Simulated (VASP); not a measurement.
The input files of a VASP run:

### KPOINTS
```
Automatic mesh
0
Gamma
6 6 3
0 0 0
```

### INCAR
```
# general
SYSTEM        = LaBi2ClO4
PREC          = Accurate
ENCUT         = 400
LREAL         = .FALSE.
LASPH         = .TRUE.

# electronic loop
EDIFF         = 1E-6
NELM          = 100
ALGO          = Normal
LMAXMIX       = 6

# smearing
ISMEAR        = -1
SIGMA         = 0.02

# functional
GGA_COMPAT    = .FALSE.

# spin
MAGMOM        = 24*0.0
LSORBIT       = .TRUE.
LNONCOLLINEAR = .TRUE.

# ions
ISIF          = 2

# output
LWAVE         = .FALSE.
LCHARG        = .FALSE.
LORBIT        = 11
```

POSCAR:
```
LaBi2ClO4
1
    3.9889000000     0.0000000000     0.0000000000
    0.0000000000     3.9889000000     0.0000000000
    0.0000000000     0.0000000000     9.3331900000
La Bi Cl O
1 2 1 4
Direct
  0.0000000000   0.0000000000   0.0000000000
  0.5000000000   0.5000000000   0.2783800000
  0.5000000000   0.5000000000   0.7216200000
  0.0000000000   0.0000000000   0.5000000000
  0.0000000000   0.5000000000   0.1616600000
  0.0000000000   0.5000000000   0.8383400000
  0.5000000000   0.0000000000   0.1616600000
  0.5000000000   0.0000000000   0.8383400000
```

POTCAR, in this order: La Bi_d Cl O (LDA.64 set). Program: vasp_ncl.

Q: Write an equivalent input for the unnamed code.

A: One equivalent input (not run):
Unnamed-code input:
```yaml
crystal:
  lattice:
    - [3.9889000, 0.0000000, 0.0000000]
    - [0.0000000, 3.9889000, 0.0000000]
    - [0.0000000, 0.0000000, 9.3331900]
  atoms:
    - { symbol: La, position: [0.0000000, 0.0000000, 0.0000000] }
    - { symbol: Bi, position: [0.5000000, 0.5000000, 0.2783800] }
    - { symbol: Bi, position: [0.5000000, 0.5000000, 0.7216200] }
    - { symbol: Cl, position: [0.0000000, 0.0000000, 0.5000000] }
    - { symbol: O, position: [0.0000000, 0.5000000, 0.1616600] }
    - { symbol: O, position: [0.0000000, 0.5000000, 0.8383400] }
    - { symbol: O, position: [0.5000000, 0.0000000, 0.1616600] }
    - { symbol: O, position: [0.5000000, 0.0000000, 0.8383400] }
kpoints:
  mp_grid: { grid: [6, 6, 3] }
hamiltonian:
  xc: lda
  pseudopotentials: { kind: paw }
magnetization: { noncollinear: true, spin_orbit: true }
scf:
  occupations: { method: fermi_dirac, width: 0.02 }
  max_iter: 100
output: { forces: true, stress: true, eigenvalues: true }
```
The two are equivalent in intent, not identical: each code has its own PAW files, so the cut-off isn't converted (ENCUT is set for VASP's; basis.ecutwfc is left out, and the unnamed code then takes the one that its files recommend); the unnamed code stops its SCF on the density residual and VASP on the energy change (EDIFF); the unnamed code's lda is the Perdew-Wang form, while the LDA potentials of VASP carry Perdew-Zunger's.

The structure comes from a computed database's LaBi2ClO4 entry (P4/mmm); how it stands against other phases isn't given here. The cell was not relaxed at this level. The run is one of a series of settings (GGA_COMPAT = .FALSE., LNONCOLLINEAR = .TRUE., LSORBIT = .TRUE., MAGMOM = 0.0 0.0 0.0 0.0 0.0 0.0 0.0 0.0 0.0 0.0 0.0 0.0 0.0 0.0 0.0 0.0 0.0 0.0 0.0 0.0 0.0 0.0 0.0 0.0, program vasp_ncl against the base run), some of them coarse on purpose.
